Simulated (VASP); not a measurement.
All values below come from HSE06 screened hybrid, VASP's PBE PAW potentials (set 64) (plane waves; VASP).

VASP ran on this input.

### INCAR
```
SYSTEM = Zn36HO35
PREC = Normal
ENCUT = 400
EDIFF = 1E-5
NELM = 50
ALGO = Normal
LREAL = Auto
LASPH = .TRUE.
ISMEAR = 0
SIGMA = 0.05
GGA = PE
LMAXMIX = 4
LWAVE = .FALSE.
LCHARG = .FALSE.
NELMIN = 4
ISYM = 0
NELECT = 642.0
HFSCREEN = 0.2
AEXX = 0.25
LHFCALC = .TRUE.
PRECFOCK = Fast
ISIF = 0
```

File POSCAR:
```
Zn36HO35
1
    4.9323206951    -8.5430314022     0.0000000000
    4.9323206951     8.5430314022     0.0000000000
    0.0000000000     0.0000000000    10.5847754187
Zn O H
36 35 1
Direct
  0.2199198692   0.1099911087   0.2502904454
  0.1110397471   0.2221378171   0.9997707604
  0.2218753363   0.1106056975   0.7507307848
  0.1102427781   0.2218582441   0.5018520093
  0.2200351584   0.4431620881   0.2504111012
  0.1112275752   0.5557641838   0.0006940561
  0.2216452502   0.4442875151   0.7509022999
  0.1109755270   0.5556999959   0.5005691951
  0.2223188884   0.7777276385   0.2505531432
  0.1110512032   0.8886097804   0.0004290244
  0.2223405175   0.7777472316   0.7508612186
  0.1110353610   0.8887287497   0.5003916817
  0.5569532710   0.1100802303   0.2502302900
  0.4430504026   0.2192652509   0.0002588818
  0.5559091559   0.1107825800   0.7507109934
  0.4429698772   0.2185570083   0.5026865016
  0.5553740168   0.4442284188   0.2294312157
  0.4430826845   0.5569999805   0.0002696275
  0.5552548314   0.4443647537   0.7558073210
  0.4426237577   0.5578361218   0.5029034975
  0.5568188475   0.7798093651   0.2503657875
  0.4442681132   0.8886845588   0.0004713871
  0.5558523500   0.7783478287   0.7507840050
  0.4444961649   0.8890082265   0.5004333260
  0.8891713970   0.1110651303   0.2491653835
  0.7779616383   0.2220087143   0.9997136161
  0.8892869229   0.1111676077   0.7509605532
  0.7788693100   0.2212909480   0.5019495684
  0.8894999678   0.4427316189   0.2503546472
  0.7805135820   0.5568014577   0.0002861360
  0.8890584828   0.4439874578   0.7507688683
  0.7811624889   0.5571385724   0.5029617181
  0.8894681878   0.7796566389   0.2503928788
  0.7778597473   0.8889673623   0.9998507649
  0.8890731628   0.7780803846   0.7507354038
  0.7786594417   0.8905810497   0.5020521526
  0.2252636399   0.1137884121   0.4406846420
  0.1116130246   0.2224500507   0.1898470537
  0.2226212741   0.1110547019   0.9400545925
  0.1116788717   0.2224259710   0.6902857164
  0.2251316773   0.4449750196   0.4407553932
  0.1108538786   0.5552911380   0.1908897110
  0.2226221656   0.4447852105   0.9402302320
  0.1109034102   0.5553758167   0.6894903162
  0.2223541256   0.7778731861   0.4401027627
  0.1108050760   0.8886932081   0.1907744925
  0.2223142847   0.7777454073   0.9402730000
  0.1109552512   0.8887482702   0.6893699650
  0.5558315238   0.1137894972   0.4404972289
  0.4442062436   0.2217513047   0.1930102479
  0.5553314363   0.1110232419   0.9400082399
  0.4459129432   0.2247149038   0.6891306975
  0.4442785136   0.5555678444   0.1930898184
  0.5554166562   0.4443409491   0.9451192169
  0.4455694904   0.5544314938   0.6892761612
  0.5555696724   0.7752792602   0.4406081667
  0.4446158741   0.8888315569   0.1906740699
  0.5553799073   0.7774916703   0.9400163698
  0.4447096377   0.8890122160   0.6893596094
  0.8893585939   0.1111589023   0.4391609744
  0.7776912187   0.2220696846   0.1897944158
  0.8890021575   0.1109633796   0.9401352862
  0.7778309996   0.2221092788   0.6903428366
  0.8860615234   0.4444184186   0.4407131834
  0.7778242679   0.5553970441   0.1930339037
  0.8888430234   0.4445890726   0.9401182787
  0.7750154076   0.5539683044   0.6893976673
  0.8859788124   0.7747016356   0.4407421478
  0.7775676683   0.8885102325   0.1899021011
  0.8886452581   0.7772452880   0.9400133321
  0.7777455493   0.8887454162   0.6904332560
  0.5550739278   0.4445206955   0.4538806680
```

### KPOINTS
```
kpoints
0
gamma
1 1 1
0 0 0
```

POTCAR, in this order: Zn O H (PBE.64 set). Program: vasp_gam. Read from the step before: WAVECAR.

The run wrote:

File OSZICAR:
```
       N       E                     dE             d eps       ncg     rms          rms(c)
DAV:   1    -0.404822596601E+03   -0.40482E+03   -0.23642E+01   945   0.432E+01    0.104E+01
DAV:   2    -0.404639729912E+03    0.18287E+00   -0.11882E+01   936   0.142E+01    0.349E+00
DAV:   3    -0.404673100021E+03   -0.33370E-01   -0.96634E-01  1017   0.421E+00    0.195E+00
DAV:   4    -0.404677402791E+03   -0.43028E-02   -0.15285E-01   864   0.921E-01    0.111E+00
DAV:   5    -0.404672707652E+03    0.46951E-02   -0.60811E-03   999   0.329E-01    0.653E-01
DAV:   6    -0.404670782570E+03    0.19251E-02   -0.13415E-03  1035   0.158E-01    0.393E-01
DAV:   7    -0.404670275172E+03    0.50740E-03   -0.97615E-04   900   0.787E-02    0.236E-01
DAV:   8    -0.404670114916E+03    0.16026E-03   -0.18824E-04   828   0.377E-02    0.137E-01
DAV:   9    -0.404670053390E+03    0.61526E-04   -0.35893E-05   702   0.354E-02    0.807E-02
DAV:  10    -0.404670033145E+03    0.20245E-04   -0.35635E-05   711   0.189E-02    0.480E-02
DAV:  11    -0.404670025908E+03    0.72375E-05   -0.13546E-05   522   0.121E-02
   1 F= -.40467003E+03 E0= -.40467003E+03  d E =-.314476E-18
```

**OUTCAR**
```
------------------------ aborting loop because EDIFF is reached ----------------------------------------
  volume of cell :      892.02
      direct lattice vectors                 reciprocal lattice vectors
     4.932320695 -8.543031402  0.000000000     0.101372159 -0.058527234  0.000000000
     4.932320695  8.543031402  0.000000000     0.101372159  0.058527234  0.000000000
     0.000000000  0.000000000 10.584775419     0.000000000  0.000000000  0.094475316
  FREE ENERGIE OF THE ION-ELECTRON SYSTEM (eV)
  ---------------------------------------------------
  free  energy   TOTEN  =      -404.6700259077 eV

  energy  without entropy=     -404.6700259077  energy(sigma->0) =     -404.67002591

  exchange ACFDT corr.  =         0.00000000  see jH, gK, PRB 81, 115126
```
(Selected blocks of OUTCAR.)

The cell is charged, with a uniform compensating background. The supercell is sampled at Γ alone, which is coarse: total energies, pressure and levels can be off, energies of defects by several tenths of an eV.

The cell is a supercell with a defect, built from ZnO (wurtzite): H_O, charge +1. The cell's shape comes from a PBE relaxation. The run is not spin-polarised, so no state with unpaired spins was tried.
